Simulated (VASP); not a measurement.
## SiS$_{2}$ (sg72): computed properties

Method: PBE GGA, VASP's PBE PAW potentials (set 64) (plane waves; VASP).

* **space group**: Ibam (72)
* **cell**: a = 6.213 Å, b = 10.947 Å, c = 5.587 Å, α = 90.00°, β = 90.00°, γ = 90.00°
* **volume per atom**: 31.66 Å^3/atom
* **band gap (over mesh and band path)**: 3.08 eV
* **smallest direct gap (over mesh and band path)**: 3.40 eV
* **band-edge character**: indirect, Σ0-Γ at 0.14 to G0-X at 0.14
* **density**: 1.61 g/cm³

Space group Ibam (No. 72); a = 6.2127 Å, b = 10.9466 Å, c = 5.5867 Å, α = 90.00°, β = 90.00°, γ = 90.00°

| atom | site | symmetry | x | y | z |
|---|---|---|---|---|---|
| Si | 4a | 222 | 0.0000 | 0.0000 | 0.2500 |
| S | 8j | ..m | 0.3149 | 0.3944 | 0.0000 |
(The calculation used a cell of 6 atoms; values per cell refer to that cell.)

Without a dispersion term in the relaxation, distances and binding between the weakly bound layers, chains or molecules are unreliable, and so is what depends on them.

The compound is SiS2 in the sg72 structure. It was relaxed first, which changed the volume by +27 %. Symmetry was kept, so distortions that lower it aren't found.
